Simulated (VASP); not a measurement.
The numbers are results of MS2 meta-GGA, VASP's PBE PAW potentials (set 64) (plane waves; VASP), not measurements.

Input for VASP

INCAR:
```
! general
SYSTEM  = Yb
PREC    = Accurate
ENCUT   = 520
LREAL   = F   ! projection in real space or not
LASPH   = T

! electronic loop
EDIFF   = 1E-6
NELM    = 100   ! most electronic steps
ALGO    = Normal   ! blocked Davidson
LMAXMIX = 6   ! l cut-off of mixed one-centre charges
LMIXTAU = T

! smearing
ISMEAR  = 0   ! Gaussian
SIGMA   = 0.05

! functional
METAGGA = MS2

! ions
IBRION  = 2
NSW     = 60   ! most ionic steps
ISIF    = 3   ! ions, shape and volume
EDIFFG  = -0.01

! output
LWAVE   = F
LCHARG  = F
```

KPOINTS:
```
Automatic mesh
0
Gamma
8 8 8
0 0 0
```

**POSCAR**
```
Yb
1
   -0.0000000000     2.6446629689     2.6446629689
    2.6446629689    -0.0000000000     2.6446629689
    2.6446629689     2.6446629689     0.0000000000
Yb
1
Direct
  1.0000000000   1.0000000000   0.0000000000
```

POTCAR, in this order: Yb_2 (PBE.64 set). Program: vasp_std.

The 4f electrons are frozen in the core of the lanthanide potential, so the filled 4f levels of divalent Yb are missing from the bands.

Task: Estimate the energy per atom (σ→0). Its zero is set by the potentials, so its sign says nothing about binding.

Result: 
```json
{
 "energy per atom (σ→0)": "14.571 eV/atom"
}
```

File OSZICAR:
```
...
DAV:  20     0.145707959184E+02   -0.12297E-03   -0.87482E-05   480   0.652E-02    0.298E-02
DAV:  21     0.145706251152E+02   -0.17080E-03   -0.16131E-04   464   0.946E-02    0.950E-03
DAV:  22     0.145705964220E+02   -0.28693E-04   -0.33369E-05   512   0.363E-02    0.984E-03
DAV:  23     0.145705584569E+02   -0.37965E-04   -0.31914E-05   464   0.405E-02    0.208E-03
DAV:  24     0.145705526476E+02   -0.58094E-05   -0.72685E-06   504   0.192E-02    0.375E-03
DAV:  25     0.145705490559E+02   -0.35917E-05   -0.50127E-06   464   0.190E-02    0.981E-04
DAV:  26     0.145705498625E+02    0.80667E-06   -0.18391E-07   400   0.535E-03
   1 F= 0.14570550E+02 E0= 0.14570644E+02  d E =0.145705E+02
```

The compound is Yb in the fcc structure. It was relaxed first, which changed the volume by -10 %. The start is the result of an earlier pass.
